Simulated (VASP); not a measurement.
All values below come from PBEsol GGA, VASP's PBE PAW potentials (set 64) (plane waves; VASP).

A VASP calculation is set up with these files.

KPOINTS:
```
Automatic
0
G
  14 14 7
0 0 0
```

POSCAR:
```
Sr(ZnAs)2
1
    4.1861230485    -0.0000000000     0.0000000000
   -2.0930615242     3.6252887279     0.0000000000
    0.0000000000     0.0000000000     7.1796693937
Sr Zn As
1 2 2
Direct
  0.0000000000   0.0000000000   0.0000000000
  0.6666670000   0.3333330000   0.3708168087
  0.3333330000   0.6666670000   0.6291831913
  0.6666670000   0.3333330000   0.7301739389
  0.3333330000   0.6666670000   0.2698260611
```

INCAR:
```
SYSTEM = Sr(ZnAs)2
PREC = Accurate; ENCUT = 400; LREAL = .FALSE.
LASPH = .TRUE.; NBANDS = 78
EDIFF = 1E-7; NELM = 100; ALGO = Normal
LMAXMIX = 4
ISMEAR = 0; SIGMA = 0.01
GGA = PS
LWAVE = .FALSE.; LCHARG = .FALSE.; NEDOS = 1001
LOPTICS = .TRUE.; CSHIFT = 0.1
```

POTCAR, in this order: Sr_sv Zn As (PBE.64 set). Program: vasp_std.

Output of the run:

### OSZICAR
```
       N       E                     dE             d eps       ncg     rms          rms(c)
DAV:   1     0.289304655756E+03    0.28930E+03   -0.12487E+04 22980   0.523E+02
DAV:   2     0.167312552019E+02   -0.27257E+03   -0.23948E+03 22688   0.162E+02
DAV:   3    -0.186961156057E+02   -0.35427E+02   -0.33752E+02 25868   0.546E+01
DAV:   4    -0.197297545712E+02   -0.10336E+01   -0.10280E+01 27416   0.905E+00
DAV:   5    -0.197405464646E+02   -0.10792E-01   -0.10783E-01 26860   0.827E-01    0.221E+01
DAV:   6    -0.186081176131E+02    0.11324E+01   -0.13350E+00 31068   0.160E+01    0.122E+01
DAV:   7    -0.185168240005E+02    0.91294E-01   -0.38381E-01 31790   0.407E+00    0.358E+00
DAV:   8    -0.185010883519E+02    0.15736E-01   -0.47038E-02 32550   0.187E+00    0.581E-01
DAV:   9    -0.184994095114E+02    0.16788E-02   -0.79568E-03 25440   0.253E-01    0.220E-01
DAV:  10    -0.184994840361E+02   -0.74525E-04   -0.41445E-04 27776   0.760E-02    0.793E-02
DAV:  11    -0.184995428289E+02   -0.58793E-04   -0.55560E-05 25382   0.213E-02    0.328E-02
DAV:  12    -0.184995544149E+02   -0.11586E-04   -0.84541E-06 26448   0.931E-03    0.946E-03
DAV:  13    -0.184995553380E+02   -0.92310E-06   -0.14472E-06 25460   0.316E-03    0.377E-03
DAV:  14    -0.184995554624E+02   -0.12438E-06   -0.23130E-07 25494   0.152E-03    0.938E-04
DAV:  15    -0.184995554444E+02    0.18026E-07   -0.18918E-08 21382   0.408E-04
   1 F= -.18499555E+02 E0= -.18499555E+02  d E =-.166482E-51
 imaginary and real dielectric function
```

**OUTCAR**
```
------------------------ aborting loop because EDIFF is reached ----------------------------------------
  FORCE on cell =-STRESS in cart. coord.  units (eV):
  Direction    XX          YY          ZZ          XY          YZ          ZX
  --------------------------------------------------------------------------------------
  Total       -0.0016934     -0.0016934      0.0639539     -0.0000000      0.0000000      0.0000000
  in kB       -0.0249008     -0.0249008      0.9404132     -0.0000000      0.0000000      0.0000000
  external PRESSURE =       0.2968706 kB  Pullay stress =       0.0000000 kB
  volume of cell :      108.96
      direct lattice vectors                 reciprocal lattice vectors
     4.186123048  0.000000000  0.000000000     0.238884521  0.137920049  0.000000000
    -2.093061524  3.625288728  0.000000000     0.000000000  0.275840099  0.000000000
     0.000000000  0.000000000  7.179669394     0.000000000  0.000000000  0.139282179
 POSITION                                       TOTAL-FORCE (eV/Angst)
 -----------------------------------------------------------------------------------
      0.00000      0.00000      0.00000         0.000000      0.000000      0.000000
      2.09306      1.20843      2.66234        -0.000000      0.000000     -0.005236
     -0.00000      2.41686      4.51733         0.000000      0.000000      0.005236
      2.09306      1.20843      5.24241         0.000000     -0.000000     -0.019363
     -0.00000      2.41686      1.93726        -0.000000      0.000000      0.019363
 -----------------------------------------------------------------------------------
    total drift:                               -0.000000      0.000000      0.000000
  FREE ENERGIE OF THE ION-ELECTRON SYSTEM (eV)
  ---------------------------------------------------
  free  energy   TOTEN  =       -18.4995554444 eV

  energy  without entropy=      -18.4995554444  energy(sigma->0) =      -18.49955544

 plasma frequency squared (from intraband transitions) (eV^2)
  --------------------------------------------------------------------------------------
       0.000       0.000      -0.000
       0.000       0.000       0.000
      -0.000       0.000       0.000

 plasma frequency squared (from interband transitions, int dw w eps(2)(w)) (eV^2)
  --------------------------------------------------------------------------------------
     336.685       0.000       0.000      -0.000       0.000       0.000
       0.000       0.000     336.685       0.000       0.000       0.000
       0.000      -0.000       0.000      -0.000     336.141       0.000
```
(Selected blocks of OUTCAR.)

File OUTCAR:
```
 val. band max:        3.4489631656   @ k =   0.0000   0.0000   0.0000

 cond. band min:       3.7623954048   @ k =   0.0000   0.0000   0.0000


 Fermi energy:         3.5526418305

 k-point     1 :       0.0000    0.0000    0.0000
  band No.  band energies     occupation
      1     -31.7288      2.00000
      2     -13.9506      2.00000
      3     -13.7305      2.00000
      4     -13.7305      2.00000
      5      -8.6202      2.00000
      6      -7.3892      2.00000
      7      -4.0575      2.00000
      8      -4.0575      2.00000
      9      -4.0067      2.00000
     10      -4.0067      2.00000
     11      -3.7932      2.00000
     12      -3.7932      2.00000
     13      -3.7658      2.00000
     14      -3.7110      2.00000
     15      -3.5911      2.00000
     16      -3.5911      2.00000
     17      -1.8320      2.00000
     18       2.0587      2.00000
     19       2.0587      2.00000
     20       3.3469      2.00000
     21       3.4489      2.00000
     22       3.4490      2.00000
     23       3.7624      0.00000
     24       4.2386      0.00000
     25       5.4329      0.00000
     26       6.3223      0.00000
     27       6.3224      0.00000
     28       7.0562      0.00000
     29       7.0562      0.00000
     30       7.8203      0.00000
     31       7.8203      0.00000
     32       9.6535      0.00000
     33       9.9619      0.00000
     34      11.9375      0.00000
     35      11.9376      0.00000
     36      12.2626      0.00000
     37      12.7316      0.00000
     38      13.2844      0.00000
     39      14.0850      0.00000
     40      14.0851      0.00000
     41      14.8086      0.00000
     42      14.8087      0.00000
     43      15.9837      0.00000
     44      16.2096      0.00000
     45      16.2097      0.00000
     46      20.0695      0.00000
     47      20.7606      0.00000
     48      21.6892      0.00000
     49      21.6892      0.00000
     50      21.7878      0.00000
     51      21.7878      0.00000
...
```

The dielectric response may not be converged in the k-mesh; for small gaps it tends to come out too large.

The structure comes from a computed database's SrZn2As2 entry (P-3m1); how it stands against other phases isn't given here. It was relaxed first.
